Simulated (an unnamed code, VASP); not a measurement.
**PdS2 in two plane-wave programs**

Aim: how closely do two programs agree when they are given the same cell, functional and k mesh? Of the first pair: The structure shown is the start of the unnamed-code relaxation below; VASP solves that cell, so the two are compared at the walk's first step.

Program: the unnamed code. Level of theory: plane waves, with VASP 6.6.1 beside it; PBE. Results are calculated unless marked as measured.

## Step 1: The structure

The cell holds 3 atoms: 1 Pd and 2 S. Its edges and angles: a = 3.520 Å, b = 3.520 Å, c = 30.000 Å, α = 90.0°, β = 90.0°, γ = 120.0°. Vacuum lies along c. The height across the vacuum is the one that the program set for its solve, not the one typed.

## Step 2: unnamed code: relaxation, PBE

The unnamed code runs on its PAW soft_1 files.

The two programs are compared at the cell with which this relaxation starts, whose forces are those of its first step.

input.yaml reads:

```yaml
crystal:
  lattice:
    - [3.52, 0.0, 0.0]
    - [-1.76, 3.04841, 0.0]
    - [0.0, 0.0, 20.0]
  atoms:
    - { symbol: Pd, position: [0.333333, 0.666667, 0.5] }
    - { symbol: S, position: [0.666667, 0.333333, 0.5775] }
    - { symbol: S, position: [0.666667, 0.333333, 0.4225] }
  periodic: [true, true, false]
kpoints:
  mp_grid: { grid: [6, 6, 1] }
hamiltonian:
  xc: pbe
  pseudopotentials: { kind: paw, paw: { folder: soft_1 } }
scf:
  occupations: { method: gaussian, width: 0.1 }
output:
  forces: true
  stress: true
  eigenvalues: true
relax:
  adjacent_minimum: "off"
  f_tol: 0.05
  max_steps: 80
  cell: { stress_2d_tol: 0.02 }
```

Started as:

```
$ dft run input.yaml --threads 4 --pin off --max-ram 16384MiB --backend cpu --events-out ev --progress --plain --runs-dir out
```

Numbers of over 12 decimals in the logs are rounded to 6 here.

Output:

```text
Warning: crystal.periodic: the lattice vector that does not repeat stood 0.000° off the slab's normal, 20.000 Å along it as the deck builds it. The run solves the slab on a vector along the normal, 30.000 Å long, with every atom where it was (on the deck's vector they left 16.90 Å outside them, and the widest stretch free of ions among them is 1.55 Å). A fractional position that the run reports is one of the run's ce [...]
Warning: the atoms were moved onto the symmetric positions of the space group found under crystal.symmetry.tolerance 1.0e-5 (fractional; no operation is sought that the atoms, as they stand in a round, miss by more than twice it, and no atom is moved by as much as it), and the run uses the moved positions. Before a round's move an operation carried an atom to 4.69e-6 Å from where it should land, the largest such dist [...]
[...]
SCF iter   2: F=—  HF=-8776.826457 eV  |F-HF|=—  |Δ(HF+E_count)|=   1.40e-3  Δρ=8.63e-5  dr2=2.76e-5  ethr=7.14e-8  ⟨swp⟩=3.1  Hψ=297  notcnv=0
SCF iter   3: F=—  HF=-8776.826440 eV  |F-HF|=—  |Δ(HF+E_count)|=   1.63e-5  Δρ=1.57e-5  dr2=3.78e-7  ethr=7.14e-8  ⟨swp⟩=2.7  Hψ=259  notcnv=0
SCF iter   4: F=—  HF=-8776.826529 eV  |F-HF|=—  |Δ(HF+E_count)|=   8.86e-5  Δρ=1.60e-6  dr2=5.58e-9  ethr=1.26e-9  ⟨swp⟩=3.9  Hψ=343  notcnv=0
SCF iter   5: F=—  HF=-8776.826529 eV  |F-HF|=—  |Δ(HF+E_count)|=   3.66e-7  Δρ=2.74e-7  dr2=2.85e-10  ethr=1.86e-11  ⟨swp⟩=3.3  Hψ=314  notcnv=0
SCF iter   6: F=—  HF=-8776.826529 eV  |F-HF|=—  |Δ(HF+E_count)|=   1.83e-8  Δρ=1.01e-7  dr2=6.35e-11  ethr=1.00e-12  ⟨swp⟩=3.6  Hψ=315  notcnv=0
SCF iter   7: F=—  HF=-8776.826529 eV  |F-HF|=—  |Δ(HF+E_count)|=   1.57e-9  Δρ=3.50e-8  dr2=6.39e-12  ethr=1.00e-12  ⟨swp⟩=1.1  Hψ=134  notcnv=0
SCF iter   8: F=—  HF=-8776.826529 eV  |F-HF|=—  |Δ(HF+E_count)|=   1.06e-9  Δρ=1.95e-8  dr2=2.91e-12  ethr=1.00e-12  ⟨swp⟩=14.9  Hψ=984  notcnv=0
SCF iter   9: F=-8776.826529 eV  HF=-8776.826529 eV  |F-HF|=3.82e-11  |Δ(HF+E_count)|=  5.46e-12  Δρ=1.05e-8  dr2=8.84e-13  ethr=1.00e-12  ⟨swp⟩=6.4  Hψ=595  notcnv=0
SCF 10 converged in 9 iterations: F = -8776.826529 eV  dr2 = 8.84e-13
relax step  10: F+E_penalty+E_count = -8776.82652920 eV  Δ(F+E_penalty+E_count) = -8.315e-3 eV  max|allowed force component| = 8.608e-3 eV/Å  Δτ_max = 0.0000 Å  P = +0.153 N/m  Ω = 394.878 Å³  fix = [c, alpha, beta]  reactions: c +0.000 N/m  stress off target by 1.53e-1 N/m on what of the cell is left free  SCF on the basis re-selected at this cell (its energy is not comparable with the rows above)  (9 SCF iters)
[...]
relax step  11: F+E_penalty+E_count = -8776.82676133 eV  Δ(F+E_penalty+E_count) = -2.321e-4 eV  max|allowed force component| = 5.815e-3 eV/Å  Δτ_max = 0.0018 Å  P = +0.015 N/m  Ω = 396.442 Å³  energy of the carried Pulay correction = -4.637e-5 eV  fix = [c, alpha, beta]  reactions: c +0.000 N/m  (5 SCF iters, dr2 threshold 3.42e-8 eV, accepted)
[...]
relax step  12: F+E_penalty+E_count = -8776.82681674 eV  Δ(F+E_penalty+E_count) = -5.541e-5 eV  max|allowed force component| = 5.797e-3 eV/Å  Δτ_max = 0.0000 Å  P = +0.014 N/m  Ω = 396.442 Å³  fix = [c, alpha, beta]  reactions: c +0.000 N/m  stress off target by 1.45e-2 N/m on what of the cell is left free  SCF on the basis re-selected at this cell (its energy is not comparable with the rows above)  (6 SCF iters)
basis re-selected at this cell: Δ(F+E_penalty+E_count) = -5.541e-5 eV, ΔP = -0.001 N/m vs the last step (what re-selecting the basis moved, of the pressure what is left beyond the Pulay correction that the steps carried, after the strain that the cell walked since its last selection, with what the two solves' SCF thresholds leave and, on support functions, any second-order correction that the steps lacked; it is no m [...]
SCF converged after 6 iterations
Free energy (F): -8776.826817 eV
Harris-Foulkes:  -8776.826817 eV  (|F-HF|=7.09e-10)
Internal energy: -8776.821613 eV  (E = F + TS)
E sigma→0 (E₀):  -8776.824215 eV
Entropy (-TS):   -0.005204 eV (-1.735 meV/atom)
Fermi energy:    -4.112944 eV
--- Per-component energies (eV) ---
  E_band       = -720.181749
  E_kinetic    = 657.338682
  E_local      = -43467.158554  (includes V_loc(G=0)·N_el)
  E_nonlocal   = 441.502477
  E_hartree    = 21216.107100
  E_xc         = -313.835384
  E_vxc        = -337.258706  (∫ρ·V_xc dr)
  E_paw        = -5028.581315  (= ΣΔE_a)
  E_vpaw       = -446.820057  (= ΣTr[D̂ρ^β])
  E_aug_tail   = 0.000236  (compensation charges beyond the density's cutoff)
  E_ewald      = 17717.805146
  E_smearing   = -0.005204  (= −TS)
  E_closure    = -0.000000  (closes the sum)
  Σ components = -8776.826817   (vs F -8776.826817, Δ=0.00e0)
--- Forces (eV/Å), atoms counted from 1 ---
  atom   1  Pd     0.00000000    -0.00000000    -0.00000000
  atom   2  S      0.00000000     0.00000000     0.00579709
  atom   3  S      0.00000000     0.00000000    -0.00579709
  max |Σ_I F_I| component: 4.16e-17 eV/Å
--- 2D stress c σ (N/m, compression-positive) ---
        0.014472       0.000000       0.000000
       -0.000000       0.014472       0.000000
        0.000000       0.000000       0.000000
  P = ½ c Tr σ = 0.0145 N/m
--- Band table (eV; the first three rows and the last of 7) ---
  k-point 0: bands = ["-88.8588", "-54.7865", "-54.5293", "-54.5293", "-20.7543", "-16.1489", "-10.3683", "-10.2559", "-10.2559", "-8.0932", "-8.0932", "-6.1403", "-4.1782", "-4.1782", "-4.1431", "-4.1431", "-3.0478", "-2.6240", "-0.3457"]
  k-point 1: bands = ["-88.8587", "-54.7863", "-54.5308", "-54.5296", "-20.6607", "-16.1113", "-10.5357", "-10.1198", "-10.0838", "-8.2473", "-8.0874", "-6.3035", "-5.1022", "-4.6955", "-4.6778", "-3.9269", "-2.8042", "-1.5429", "-0.0391"]
  k-point 2: bands = ["-88.8586", "-54.7860", "-54.5339", "-54.5304", "-20.4667", "-16.0329", "-10.7653", "-9.8514", "-9.6677", "-8.5158", "-8.1052", "-6.7876", "-6.1783", "-5.6468", "-5.4281", "-3.5399", "-2.2459", "-0.4716", "0.7787"]
  k-point 6: bands = ["-88.8586", "-54.7857", "-54.5344", "-54.5328", "-20.3182", "-15.9677", "-10.3775", "-9.7688", "-9.6447", "-9.1796", "-7.4768", "-7.0484", "-6.7974", "-6.6955", "-6.1006", "-3.5084", "-1.7989", "1.7289", "1.8925"]
--- Relaxed structure (10 steps of the walk, 9 accepted, 2 SCFs on fresh bases) ---
  F+E_penalty+E_count = -8776.82681674 eV   max|allowed force component| = 5.797e-3 eV/Å   (the final SCF, on the basis selected at the relaxed cell)
  cell:  # Å, volume = 396.4416 Å³
    - [3.906283, 0, 0.0]
    - [-1.953141, 3.382940, 0.0]
    - [0.0, 0.0, 30.0]
  atoms:
    - { symbol: Pd, position: [0.333333, 0.666667, 0.333333] }
    - { symbol: S, position: [0.666667, 0.333333, 0.368022] }
    - { symbol: S, position: [0.666667, 0.333333, 0.298645] }
```

The job ended after 20 s (4 threads of Arm Neoverse V1, shared host; peak memory 0.61 GiB).

## Step 3: VASP: single point, PBE, start cell, pair 1

The same cell, functional, mesh and smearing now go to VASP, with its own data sets.

Lines of VASP's logs that name or quote its potential files are left out.

INCAR reads:

```
SYSTEM = PdS2
PREC = Accurate
ENCUT = 400
EDIFF = 1E-06
NELM = 120
ISMEAR = 0
SIGMA = 0.1
LREAL = .FALSE.
ALGO = Normal
GGA = PE
NBANDS = 17
LASPH = .TRUE.
LORBIT = 11
LWAVE = .FALSE.
LCHARG = .FALSE.
ISIF = 2
LDIPOL = .TRUE.
IDIPOL = 3
DIPOL = 0.5 0.5 0.333
LVHAR = .TRUE.
GGA_COMPAT = .FALSE.
NELMDL = -8
KPAR = 2
```

POSCAR reads:

```
PdS2
1.0
    3.5200000000      0.0000000000      0.0000000000
   -1.7600000000      3.0484100000      0.0000000000
    0.0000000000      0.0000000000     30.0000000000
Pd S
1 2
Direct
    0.3333332787      0.6666665573      0.3333333333
    0.6666666120      0.3333332240      0.3849999999
    0.6666666120      0.3333332240      0.2816666666
```

KPOINTS reads:

```
Automatic mesh
0
Gamma
6 6 1
0 0 0
```

Potentials, in the order of the species: Pd and S (PBE family, release 64).

Started as:

```
$ mpirun -np 2 vasp_std
```

Output:

```text
[banner, memory and clock lines left out]
running    2 mpi-ranks, on    1 nodes
 distrk:  each k-point on    1 cores,    2 groups
 distr:  one band on    1 cores,    1 groups

 POSCAR found type information on POSCAR PdS
 POSCAR found :  2 types and       3 ions
 LDA part: xc-table for (Slater+PW92), standard interpolation
 POSCAR, INCAR and KPOINTS ok, starting setup
 FFT: planning ... GRIDC
 FFT: planning ... GRID_SOFT
 FFT: planning ... GRID
 WAVECAR not read
 entering main loop
       N       E                     dE             d eps       ncg     rms          rms(c)
DAV:   1     0.154179279258E+03    0.15418E+03   -0.61338E+03   238   0.740E+02
DAV:   2     0.299127409055E+01   -0.15119E+03   -0.14438E+03   372   0.161E+02
DAV:   3    -0.128775316461E+02   -0.15869E+02   -0.15625E+02   264   0.645E+01
DAV:   4    -0.132977478965E+02   -0.42022E+00   -0.41904E+00   327   0.122E+01
DAV:   5    -0.133061316953E+02   -0.83838E-02   -0.83828E-02   320   0.175E+00
DAV:   6    -0.133065063551E+02   -0.37466E-03   -0.37466E-03   339   0.350E-01
DAV:   7    -0.133065193041E+02   -0.12949E-04   -0.12949E-04   363   0.582E-02
DAV:   8    -0.133065199157E+02   -0.61165E-06   -0.61134E-06   289   0.111E-02    0.117E+01
DAV:   9    -0.135293243523E+02   -0.22280E+00   -0.69409E+00   313   0.313E+01    0.118E+01
DAV:  10    -0.124806781668E+02    0.10486E+01   -0.22097E+00   279   0.183E+01    0.460E+00
DAV:  11    -0.125182943045E+02   -0.37616E-01   -0.66078E-01   291   0.661E+00    0.194E+00
DAV:  12    -0.124632592564E+02    0.55035E-01   -0.23525E-01   267   0.508E+00    0.461E-01
DAV:  13    -0.124640271541E+02   -0.76790E-03   -0.10159E-02   267   0.650E-01    0.354E-01
DAV:  14    -0.124637282883E+02    0.29887E-03   -0.67345E-04   293   0.149E-01    0.168E-01
[...]
DAV:  19    -0.124636302464E+02   -0.36230E-04   -0.64318E-06   259   0.114E-02    0.129E-02
DAV:  20    -0.124636693168E+02   -0.39070E-04   -0.36513E-06   230   0.158E-02    0.376E-03
DAV:  21    -0.124636902454E+02   -0.20929E-04   -0.17349E-06   229   0.581E-03    0.492E-03
DAV:  22    -0.124637017644E+02   -0.11519E-04   -0.74267E-07   230   0.349E-03    0.610E-04
DAV:  23    -0.124637070779E+02   -0.53135E-05   -0.14463E-07   245   0.209E-03    0.153E-03
DAV:  24    -0.124637093109E+02   -0.22330E-05   -0.46972E-08   245   0.962E-04    0.447E-04
DAV:  25    -0.124637113375E+02   -0.20266E-05   -0.52934E-08   243   0.746E-04    0.133E-04
DAV:  26    -0.124637120595E+02   -0.72208E-06   -0.90796E-09   255   0.431E-04
   1 F= -.12463712E+02 E0= -.12453515E+02  d E =-.203945E-01
```

OUTCAR, selected parts (step 3):

```text
ion  position               nearest neighbor table
   1  0.333  0.667  0.333-   2 2.56   2 2.56   3 2.56   3 2.56   2 2.56   3 2.56
   2  0.667  0.333  0.385-   1 2.56   1 2.56   1 2.56
   3  0.667  0.333  0.282-   1 2.56   1 2.56   1 2.56

  LATTYP: Found a hexagonal cell.
 ALAT       =     3.5200000000
 C/A-ratio  =     8.5227272727

 Subroutine GETGRP returns: Found 12 space group operations
 (whereof  6 operations were pure point group operations)

The static configuration has the point symmetry C_3v.
 The point group associated with its full space group is D_3h.

 Found      7 irreducible k-points:

   k-points           NKPTS =      7   k-points in BZ     NKDIM =      7   number of bands    NBANDS=     17

   dimension x,y,z NGX =    24 NGY =   24 NGZ =  196
   dimension x,y,z NGXF=    48 NGYF=   48 NGZF=  392

   ENCUT  =  400.0 eV  29.40 Ry    5.42 a.u.   5.74  5.74 48.92*2*pi/ulx,y,z

   NELECT =      22.0000    total number of electrons

 k-points in reciprocal lattice and weights: Automatic mesh
   0.00000000  0.00000000  0.00000000       0.028
   0.16666667 -0.00000000  0.00000000       0.167
   0.33333333  0.00000000  0.00000000       0.167
   0.50000000  0.00000000  0.00000000       0.083
   0.16666667  0.16666667  0.00000000       0.167
   0.33333333  0.16666667  0.00000000       0.333
   0.33333333  0.33333333  0.00000000       0.056

 dipolmoment           0.000000      0.000000      0.000005 electrons x Angstroem

 average (electrostatic) potential at core
       1 -84.7946       2 -95.6762       3 -95.6763

 E-fermi :  -3.7651

 k-point     1 :       0.0000    0.0000    0.0000
  band No.  band energies     occupation
    ...
      5      -7.4020      2.00000
      6      -7.1257      2.00000
      7      -7.1257      2.00000
      8      -5.7975      2.00000
      9      -5.1206      2.00000
     10      -3.1885      0.00000
     11      -3.1885      0.00000
     12      -3.0773      0.00000
     13      -3.0773      0.00000
     14       0.5628      0.00000
    ...

 k-point     2 :       0.1667   -0.0000    0.0000
  band No.  band energies     occupation
    ...
      7      -7.1863      2.00000
      8      -6.0186      2.00000
      9      -4.9356      2.00000
     10      -3.8207      1.56809
     11      -3.7985      1.36271
     12      -3.4685      0.00003
     13      -3.0679      0.00000
     14       1.4532      0.00000
     15       2.0585      0.00000
     16       2.2838      0.00000
    ...

 k-point     3 :       0.3333    0.0000    0.0000
  band No.  band energies     occupation
    ...
      7      -6.6385      2.00000
      8      -6.3629      2.00000
      9      -5.6750      2.00000
     10      -4.5751      2.00000
     11      -4.2641      2.00000
     12      -3.4117      0.00000
     13      -2.8813      0.00000
     14       1.8935      0.00000
     15       2.5649      0.00000
     16       3.2238      0.00000
    ...

  Total       -3.6206843     -3.6206857     -4.6916728      0.0000000     -0.0000000      0.0000000
  in kB      -18.0203802    -18.0203871    -23.3507591      0.0000000     -0.0000000      0.0000000
  external PRESSURE =     -19.7971754 kB  Pullay stress =       0.0000000 kB

  energy-cutoff  :      400.00
  volume of cell :      321.91
      direct lattice vectors                 reciprocal lattice vectors
     3.520000000  0.000000000  0.000000000     0.284090909  0.164019932  0.000000000
    -1.760000000  3.048410000  0.000000000     0.000000000  0.328039863  0.000000000
     0.000000000  0.000000000 30.000000000     0.000000000  0.000000000  0.033333333

 POSITION                                       TOTAL-FORCE (eV/Angst)
 -----------------------------------------------------------------------------------
      0.00000      2.03227     10.00000         0.000000     -0.000000      0.000000
      1.76000      1.01614     11.55000        -0.000000      0.000000     -1.493357
      1.76000      1.01614      8.45000         0.000000      0.000000      1.493357
 -----------------------------------------------------------------------------------
    total drift:                                0.000000      0.000450      0.000194

  FREE ENERGIE OF THE ION-ELECTRON SYSTEM (eV)
  ---------------------------------------------------
  free  energy   TOTEN  =       -12.4637120595 eV

  energy  without entropy=      -12.4433175986  energy(sigma->0) =      -12.45351483

 vacuum level on the upper side and lower side of the slab         2.009         2.008

 total charge
# of ion       s       p       d       tot
------------------------------------------
    1        0.404   0.477   8.323   9.205
    2        1.387   2.142   0.000   3.530
    3        1.387   2.142   0.000   3.530
--------------------------------------------------
tot          3.179   4.762   8.323  16.264

[... 3 further parts left out ...]
```

The run ends at a pressure of -1.98 GPa, with forces up to 1.5 eV/Å.

## Step 4: Differences

Known differences besides the potentials themselves: the unnamed code cuts the interaction across the vacuum, VASP repeats the sheet with a dipole correction (LDIPOL); the data sets hold 30 valence electrons in the unnamed code (on its PAW soft_1 files) and 22 in VASP; the unnamed code takes its cutoff from its data sets, VASP runs at 400 eV. Total energies have different zeros and are not compared.

Forces (eV/Å; atoms numbered as in POSCAR):

```
atom       unnamed x, y, z          VASP x, y, z
 Pd1   0.000, 0.000, 0.000   0.000, 0.000, 0.000
  S2  0.000, 0.000, -1.478  0.000, 0.000, -1.493
  S3   0.000, 0.000, 1.478   0.000, 0.000, 1.493
```

The forces differ by 7.3 meV/Å r.m.s., which is 1.0 % of the r.m.s. force of 0.704 eV/Å (both taken over all components). Where the cell holds vacuum, a pressure given here is an average over it and none of the material.

## Step 5: unnamed code: relaxation, PBE

This run makes the geometry at which the two programs are then compared.

The structure compared here is the end of the unnamed-code relaxation.

This is the run of step 2 again, met here at its other cell.

## Step 6: VASP: single point, PBE, relaxed cell, pair 2

The same cell, functional, mesh and smearing now go to VASP, with its own data sets.

INCAR is that of step 3.

POSCAR reads:

```
PdS2
1.0
    3.9062826978      0.0000000000      0.0000000000
   -1.9531413489      3.3829400506      0.0000000000
    0.0000000000      0.0000000000     30.0000000000
Pd S
1 2
Direct
    0.3333333333      0.6666666667      0.3333333333
    0.6666666666      0.3333333334      0.3680215237
    0.6666666666      0.3333333334      0.2986451428
```

KPOINTS is that of step 3.

Started as:

```
$ mpirun -np 2 vasp_std
```

Output:

```text
[... set-up lines as in an earlier step ...]
 entering main loop
       N       E                     dE             d eps       ncg     rms          rms(c)
DAV:   1     0.167645583252E+03    0.16765E+03   -0.60089E+03   238   0.729E+02
DAV:   2     0.698465928016E+01   -0.16066E+03   -0.15176E+03   369   0.156E+02
DAV:   3    -0.130891039535E+02   -0.20074E+02   -0.19899E+02   311   0.702E+01
DAV:   4    -0.135149283460E+02   -0.42582E+00   -0.40614E+00   322   0.123E+01
[...]
DAV:  25    -0.132786763155E+02   -0.31065E-05   -0.12010E-07   282   0.121E-03    0.584E-04
DAV:  26    -0.132786776963E+02   -0.13807E-05   -0.19678E-08   289   0.794E-04    0.135E-04
DAV:  27    -0.132786781996E+02   -0.50331E-06   -0.50991E-09   273   0.439E-04
   1 F= -.13278678E+02 E0= -.13275995E+02  d E =-.536599E-02
```

OUTCAR, selected parts (step 6):

```text
  Total       -0.0956139     -0.0956139     -0.3158471      0.0000000     -0.0000000      0.0000000
  in kB       -0.3864137     -0.3864137     -1.2764630      0.0000000     -0.0000000      0.0000000
  external PRESSURE =      -0.6830968 kB  Pullay stress =       0.0000000 kB

 POSITION                                       TOTAL-FORCE (eV/Angst)
 -----------------------------------------------------------------------------------
     -0.00000      2.25529     10.00000         0.000000     -0.000000     -0.000000
      1.95314      1.12765     11.04065        -0.000000      0.000000     -0.118377
      1.95314      1.12765      8.95935        -0.000000      0.000000      0.118377
 -----------------------------------------------------------------------------------
    total drift:                                0.000001     -0.000001      0.000142

  FREE ENERGIE OF THE ION-ELECTRON SYSTEM (eV)
  ---------------------------------------------------
  free  energy   TOTEN  =       -13.2786781996 eV

  energy  without entropy=      -13.2733122056  energy(sigma->0) =      -13.27599520

[... 1 part as in an earlier step ...]

[... 2 further parts left out ...]
[key lines of the parts left out:]
E-fermi :  -2.5865
```

The run ends at a pressure of -0.07 GPa, with forces up to 0.12 eV/Å.

## Step 7: Comparison

What differs besides the data sets and the points named for the pairs above, as far as they apply: the data sets hold 30 valence electrons in the unnamed code (on its PAW soft_1 files) and 22 in VASP. Total energies have different zeros and are not compared.

Forces (eV/Å; atoms numbered as in POSCAR):

```
atom       unnamed x, y, z          VASP x, y, z
 Pd1   0.000, 0.000, 0.000   0.000, 0.000, 0.000
  S2   0.000, 0.000, 0.006  0.000, 0.000, -0.118
  S3  0.000, 0.000, -0.006   0.000, 0.000, 0.118
```

The forces differ by 59 meV/Å r.m.s., where the r.m.s. force is 0.003 eV/Å in the unnamed code and 0.056 eV/Å in VASP: the atoms lie near their places of rest in the unnamed code, so a percentage would say little (all taken over all components). Where the cell holds vacuum, a pressure given here is an average over it and none of the material.

## Step 8: Further runs

Further runs change the set-up of one program: the unnamed code's method, potentials or start, or VASP's data sets, cutoff or form of LDA. The table gives that difference for each run.

```
                                                          run  r.m.s. force difference (meV/Å)
                                                     as above                               59
VASP with the data sets Pd_sv_GW and S and a cutoff of 470 eV                               59
```

(Part 1 of 2 ends here.)

[Lines on the potential files, build, host, timing and source positions are cut from VASP's logs without a mark.]

[Logs are printed without paths, hosts, clocks, repeated set-up lines and the standing remarks that a program may print on its own settings, such as how far it seeks lower states.]

[Hosts, paths, dates, database ids (printed as entryN), source tags and the programs' standing remarks are cut or masked in the printed files.]

[VASP runs that did not converge can be left out without a line of their own.]
